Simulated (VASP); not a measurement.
The system is ZnCdTeSe (an interface model).

```
Cd Se Zn Te
1.0
     4.30557    0.00000    0.00000
     0.00000    6.08900    0.00000
     0.00000    0.00000   17.15766
Cd Se Zn Te
4 4 4 4
Cartesian
  0.0000 0.1007 0.0009
  2.1528 3.1785 2.1028
  0.0000 0.1340 4.3314
  2.1528 3.1452 6.4332
  2.1528 1.6332 -0.0417
  0.0000 4.6938 2.1750
  2.1528 1.6493 4.2591
  0.0000 4.6777 6.4758
  0.0000 -0.1085 8.5429
  2.1528 2.9267 10.7638
  0.0000 -0.1178 12.8280
  2.1528 2.9360 15.0489
  2.1528 1.3991 8.6226
  0.0000 4.4435 10.6889
  2.1528 1.3990 12.9028
  0.0000 4.4436 14.9691
```

The cell was built by a generator and needn't be a form met in nature.

Base run:

| Property | Result |
| --- | --- |
| Program | VASP 6.6.1 |
| Functional | PBE |
| Potentials or basis | VASP PAW PBE potentials, release 64 (Cd, Se, Zn, Te) |
| Cutoff | 520 eV |
| k mesh | 6 × 4 × 1 |
| Occupations | gaussian, width 0.02 eV |
| Spin | no spin polarisation |

Its results: band gap on the k mesh 0.65 eV, direct; pressure 2.8 GPa; largest force 0.030 eV/Å.

Question: The run is repeated on the same cell with these changes: functional from PBE to r2SCAN; further incar settings from LREAL = Auto; ALGO = Fast; EDIFF = 1e-07; NBANDS = 86 to LREAL = Auto; ALGO = Normal; EDIFF = 1e-07; NBANDS = 86. What comes out?

Answer: Band gap on the k mesh 1.12 eV, direct; pressure 1.2 GPa; largest force 0.060 eV/Å.

Caveats: spin-orbit coupling is left out, which moves the levels of the heavy elements; the PAW data sets were made with another functional, which shifts forces and pressure a little (some runs).

Wall times with 16 atoms in the input: PBE single point, 15 min; r2SCAN single point, 54 min. They ran on one MPI rank of Intel Xeon Platinum 8375C (Ice Lake). Launch command: `mpirun -np 1 vasp_std > vasp.out`. This isn't a like-for-like benchmark. The hosts were shared with other jobs.
